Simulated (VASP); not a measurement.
Computed with PBE GGA, VASP's PBE PAW potentials (set 64) (plane waves; VASP).

VASP ran on this input.

**INCAR**
```
ALGO  =  Normal
EDIFF  =  1E-6
ENCUT  =  400
GGA  =  PE
ISIF  =  2
ISMEAR  =  0
LASPH  =  .True.
LCHARG  =  .False.
LREAL  =  .False.
LWAVE  =  .False.
NELM  =  100
PREC  =  Accurate
SIGMA  =  0.05
SYSTEM  =  SiC
```

**KPOINTS**
```
Regular mesh
0
Gamma
8 8 2
0 0 0
```

### POSCAR
```
SiC
1
    3.0805100000     0.0000000000     0.0000000000
   -1.5402550000     2.6678000000     0.0000000000
    0.0000000000     0.0000000000    10.0848000000
Si C
4 4
Direct
  0.0020140000  -0.0017980000  -0.0032240000
 -0.0102960000  -0.0158570000   0.4988950000
  0.6509000000   0.3329380000   0.7482310000
  0.3296730000   0.6502060000   0.2410390000
  0.0096030000   0.0217350000   0.8132290000
  0.0116640000   0.0177370000   0.3143470000
  0.6706210000   0.3211630000   0.5638480000
  0.3358210000   0.6738760000   0.0748950000
```

POTCAR, in this order: Si C (PBE.64 set). Program: vasp_std.

The run wrote:

File OSZICAR:
```
       N       E                     dE             d eps       ncg     rms          rms(c)
DAV:   1     0.757850588714E+02    0.75785E+02   -0.12640E+04  2856   0.109E+03
DAV:   2    -0.607736320057E+02   -0.13656E+03   -0.12913E+03  4042   0.205E+02
DAV:   3    -0.669811015691E+02   -0.62075E+01   -0.61793E+01  3536   0.461E+01
DAV:   4    -0.670722840407E+02   -0.91182E-01   -0.91037E-01  3546   0.628E+00
DAV:   5    -0.670743044728E+02   -0.20204E-02   -0.20199E-02  3476   0.897E-01    0.179E+01
DAV:   6    -0.596366391384E+02    0.74377E+01   -0.24686E+01  3341   0.242E+01    0.791E+00
DAV:   7    -0.594485564693E+02    0.18808E+00   -0.19747E+00  3931   0.730E+00    0.354E+00
DAV:   8    -0.594173847227E+02    0.31172E-01   -0.11812E-01  3411   0.197E+00    0.968E-01
DAV:   9    -0.594154832354E+02    0.19015E-02   -0.15279E-02  3521   0.802E-01    0.181E-01
DAV:  10    -0.594159322988E+02   -0.44906E-03   -0.14997E-03  3614   0.251E-01    0.103E-01
DAV:  11    -0.594160698763E+02   -0.13758E-03   -0.22303E-04  3476   0.106E-01    0.207E-02
DAV:  12    -0.594160743390E+02   -0.44627E-05   -0.10606E-05  3828   0.239E-02    0.847E-03
DAV:  13    -0.594160758872E+02   -0.15482E-05   -0.46987E-06  3498   0.150E-02    0.237E-03
DAV:  14    -0.594160760826E+02   -0.19538E-06   -0.46879E-07  2308   0.539E-03
   1 F= -.59416076E+02 E0= -.59416076E+02  d E =-.740981E-14
```

File OUTCAR:
```
------------------------ aborting loop because EDIFF is reached ----------------------------------------
  FORCE on cell =-STRESS in cart. coord.  units (eV):
  Direction    XX          YY          ZZ          XY          YZ          ZX
  --------------------------------------------------------------------------------------
  Total       -0.1250528     -0.3054288      7.0488125      0.0211862     -1.1846098     -0.3696576
  in kB       -2.4174688     -5.9044210    136.2646976      0.4095628    -22.9003813     -7.1460665
  external PRESSURE =      42.6476026 kB  Pullay stress =       0.0000000 kB
  volume of cell :       82.88
      direct lattice vectors                 reciprocal lattice vectors
     3.080510000  0.000000000  0.000000000     0.324621572  0.187420346  0.000000000
    -1.540255000  2.667800000  0.000000000     0.000000000  0.374840693  0.000000000
     0.000000000  0.000000000 10.084800000     0.000000000  0.000000000  0.099159131
  FREE ENERGIE OF THE ION-ELECTRON SYSTEM (eV)
  ---------------------------------------------------
  free  energy   TOTEN  =       -59.4160760826 eV

  energy  without entropy=      -59.4160760826  energy(sigma->0) =      -59.41607608
```
(Selected blocks of OUTCAR.)

At this cut-off the stress carries a Pulay error, which pulls relaxed volumes low.

The structure was generated: SiC was put into an ordered model structure, which need not be its known phase. The cell was not relaxed at this level, atoms are displaced from their ideal sites.
